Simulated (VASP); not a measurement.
Level of theory: rev-vdW-DF2, VASP's PBE PAW potentials (set 64) (plane waves; VASP).

VASP input:

INCAR:
```
SYSTEM = WS2
PREC = Accurate
ENCUT = 520
EDIFF = 1E-7
NELM = 100
ALGO = Normal
LREAL = .FALSE.
LASPH = .TRUE.
ISMEAR = 0
SIGMA = 0.05
GGA = MK
PARAM1 = 0.1234568
PARAM2 = 0.7114
ZAB_VDW = -1.8867
LUSE_VDW = .TRUE.
AGGAC = 0.0
LMAXMIX = 6
LWAVE = .FALSE.
LCHARG = .FALSE.
LORBIT = 11
ICHARG = 11
```

POSCAR:
```
WS2
1
    1.5852259102    -2.7456917956     0.0000000000
    1.5852259102     2.7456917956     0.0000000000
    0.0000000000     0.0000000000    12.3576982805
W S
2 4
Direct
  0.3333330000   0.6666670000   0.2500000000
  0.6666670000   0.3333330000   0.7500000000
  0.3333330000   0.6666670000   0.8776440144
  0.6666670000   0.3333330000   0.3776440144
  0.6666670000   0.3333330000   0.1223559856
  0.3333330000   0.6666670000   0.6223559856
```

KPOINTS:
```
k-points along high-symmetry lines
10
Line-mode
Reciprocal
  0.000000   0.000000   0.000000 ! GAMMA
  0.000000   0.500000   0.000000 ! M

  0.000000   0.500000   0.000000 ! M
 -0.333333   0.666667   0.000000 ! K

 -0.333333   0.666667   0.000000 ! K
  0.000000   0.000000   0.000000 ! GAMMA

  0.000000   0.000000   0.000000 ! GAMMA
  0.000000   0.000000   0.500000 ! A

  0.000000   0.000000   0.500000 ! A
  0.000000   0.500000   0.500000 ! L

  0.000000   0.500000   0.500000 ! L
 -0.333333   0.666667   0.500000 ! H

 -0.333333   0.666667   0.500000 ! H
  0.000000   0.000000   0.500000 ! A

  0.000000   0.500000   0.500000 ! L
  0.000000   0.500000   0.000000 ! M

 -0.333333   0.666667   0.500000 ! H
 -0.333333   0.666667   0.000000 ! K
```

POTCAR, in this order: W_sv S (PBE.64 set). Program: vasp_std. Read from the step before: CHGCAR.

Output

**OUTCAR**
```
 ion  position               nearest neighbor table
   1  0.333  0.667  0.250-   4 2.42   5 2.42   4 2.42   5 2.42   4 2.42   5 2.42
   2  0.667  0.333  0.750-   3 2.42   6 2.42   3 2.42   6 2.42   3 2.42   6 2.42
   3  0.333  0.667  0.878-   2 2.42   2 2.42   2 2.42
   4  0.667  0.333  0.378-   1 2.42   1 2.42   1 2.42
   5  0.667  0.333  0.122-   1 2.42   1 2.42   1 2.42
   6  0.333  0.667  0.622-   2 2.42   2 2.42   2 2.42
  LATTYP: Found a hexagonal cell.
 ALAT       =     3.1704518011
 C/A-ratio  =     3.8977720073
 Subroutine PRICEL returns:
 Original cell was already a primitive cell.
 Subroutine GETGRP returns: Found 24 space group operations
The static configuration has the point symmetry D_3d.
 The point group associated with its full space group is D_6h.
The dynamic configuration has the point symmetry D_3d.
 Subroutine INISYM returns: Found 24 space group operations
   k-points           NKPTS =     90   k-points in BZ     NKDIM =     90   number of bands    NBANDS=     31
   number of dos      NEDOS =    301   number of ions     NIONS =      6
   total plane-waves  NPLWV =  55296
   dimension x,y,z NGX =    24 NGY =   24 NGZ =   96
   dimension x,y,z NGXF=    48 NGYF=   48 NGZF=  192
   ions per type =               2   4
   PREC   = accura    normal or accurate (medium, high low for compatibility)
   ISTART =      0    job   : 0-new  1-cont  2-samecut
   ICHARG =     11    charge: 1-file 2-atom 10-const
   ISPIN  =      1    spin polarized calculation?
   LNONCOLLINEAR =      F non collinear calculations
   LSORBIT =      F    spin-orbit coupling
   INIWAV =      1    electr: 0-lowe 1-rand  2-diag
   ENCUT  =  520.0 eV  38.22 Ry    6.18 a.u.   5.89  5.89 22.98*2*pi/ulx,y,z
   NELM   =    100;   NELMIN=  2; NELMDL= -5     # of ELM steps
   EDIFF  = 0.1E-06   stopping-criterion for ELM
   LREAL  =      F    real-space projection
   NLSPLINE    = F    spline interpolate recip. space projectors
   LMAXMIX     =    6 max onsite mixed and CHGCAR
   VOSKOWN=      0    Vosko Wilk Nusair interpolation
   EDIFFG = 0.1E-05   stopping-criterion for IOM
   NSW    =      0    number of steps for IOM
   NBLOCK =      1;   KBLOCK =      1    inner block; outer block
   IBRION =     -1    ionic relax: 0-MD 1-quasi-New 2-CG
   NFREE  =      0    steps in history (QN), initial steepest desc. (CG)
   ISIF   =      2    stress and relaxation
   ISYM   =      2    0-nonsym 1-usesym 2-fastsym
   TEIN   =    0.0    initial temperature
   TEBEG  =    0.0;   TEEND  =   0.0 temperature during run
   SMASS  =  -3.00    Nose mass-parameter (am)
   PSTRESS=    0.0 pullay stress
   NELECT =      52.0000    total number of electrons
   EFERMI =   0.00;   METHOD = LEGACY
   ISMEAR =     0;   SIGMA  =   0.05  broadening in eV -4-tet -1-fermi 0-gaus
   IALGO  =     38    algorithm
   LDIAG  =      T    sub-space diagonalisation (order eigenvalues)
   IMIX   =      4    mixing-type and parameters
     AMIX     =   0.40;   BMIX     =  1.00
     AMIX_MAG =   1.60;   BMIX_MAG =  1.00
     AMIN     =   0.10
   GGA     = MK    functional components
   VOSKOWN =     0    Vosko Wilk Nusair interpolation
   LHFCALC =     F    Hartree Fock is set to
   LHFONE  =     F    Hartree Fock one center treatment
   AEXX    =    0.0000 exact exchange contribution
   LUSE_VDW   =     T    switch on vdW DFT
   IVDW    =     0    specifies the selected vdW correction
   LEPSILON=     F    determine dielectric tensor
   LRPA    =     F    only Hartree local field effects (RPA)
  energy-cutoff  :      520.00
  volume of cell :      107.57
      direct lattice vectors                 reciprocal lattice vectors
     1.585225910 -2.745691796  0.000000000     0.315412457 -0.182103469  0.000000000
     1.585225910  2.745691796  0.000000000     0.315412457  0.182103469  0.000000000
     0.000000000  0.000000000 12.357698280     0.000000000  0.000000000  0.080921218
 k-point     1 :   0.0000 0.0000 0.0000  plane waves:    2871
 k-point     2 :   0.0000 0.0556 0.0000  plane waves:    2873
 k-point     3 :   0.0000 0.1111 0.0000  plane waves:    2864
...
```

### OSZICAR
```
       N       E                     dE             d eps       ncg     rms          rms(c)
DAV:   1     0.532272192007E+03    0.53227E+03   -0.29185E+04  6212   0.168E+03
DAV:   2    -0.703981279612E-01   -0.53234E+03   -0.52012E+03  6505   0.450E+02
DAV:   3    -0.346396463263E+02   -0.34569E+02   -0.33854E+02  7097   0.100E+02
DAV:   4    -0.356127132393E+02   -0.97307E+00   -0.97001E+00  6805   0.171E+01
DAV:   5    -0.356444399794E+02   -0.31727E-01   -0.31712E-01  7255   0.295E+00
DAV:   6    -0.356454001802E+02   -0.96020E-03   -0.95997E-03  7044   0.514E-01
DAV:   7    -0.356454388441E+02   -0.38664E-04   -0.38661E-04  7271   0.964E-02
DAV:   8    -0.356454401269E+02   -0.12829E-05   -0.12828E-05  6943   0.191E-02
DAV:   9    -0.356454401917E+02   -0.64775E-07   -0.64758E-07  5716   0.419E-03
   1 F= -.35645440E+02 E0= -.35645440E+02  d E =-.394333E-28
```

OUTCAR:
```
 val. band max:        7.2262408294   @ k =   0.0000   0.0000   0.0000

 cond. band min:       8.1878036245   @ k =  -0.1852   0.3704   0.0000



 k-point     1 :       0.0000    0.0000    0.0000
  band No.  band energies     occupation
      1     -67.4277      2.00000
      2     -67.4277      2.00000
      3     -31.6584      2.00000
      4     -31.6584      2.00000
      5     -31.4943      2.00000
      6     -31.4943      2.00000
      7     -31.4943      2.00000
      8     -31.4943      2.00000
      9      -8.2497      2.00000
     10      -8.0119      2.00000
     11      -6.7595      2.00000
     12      -6.3156      2.00000
     13      -0.3132      2.00000
     14       0.7559      2.00000
     15       3.4076      2.00000
     16       3.8074      2.00000
     17       3.8074      2.00000
     18       3.8222      2.00000
     19       3.8222      2.00000
     20       5.0142      2.00000
     21       5.0143      2.00000
     22       5.0688      2.00000
     23       5.0689      2.00000
     24       5.7565      2.00000
     25       6.0297      2.00000
     26       7.2262      2.00000
     27       9.5133      0.00000
     28       9.5221      0.00000
     29       9.5314      0.00000
     30       9.5588      0.00000
     31       9.5898      0.00000

 k-point     2 :       0.0000    0.0556    0.0000
  band No.  band energies     occupation
      1     -67.4272      2.00000
      2     -67.4272      2.00000
      3     -31.6565      2.00000
      4     -31.6565      2.00000
      5     -31.5049      2.00000
      6     -31.5049      2.00000
      7     -31.4968      2.00000
      8     -31.4968      2.00000
      9      -8.1980      2.00000
     10      -7.9602      2.00000
     11      -6.7369      2.00000
     12      -6.2989      2.00000
     13      -0.2501      2.00000
     14       0.8188      2.00000
     15       3.3293      2.00000
     16       3.6664      2.00000
     17       3.6856      2.00000
     18       3.8567      2.00000
...
```

The density is held fixed in this step, so its total energy and stress have no physical meaning. Unless said otherwise, spin-orbit coupling is left out, though it shifts the bands of the heavy elements here.

The compound is WS2 in the 2H layered structure. It was relaxed first.
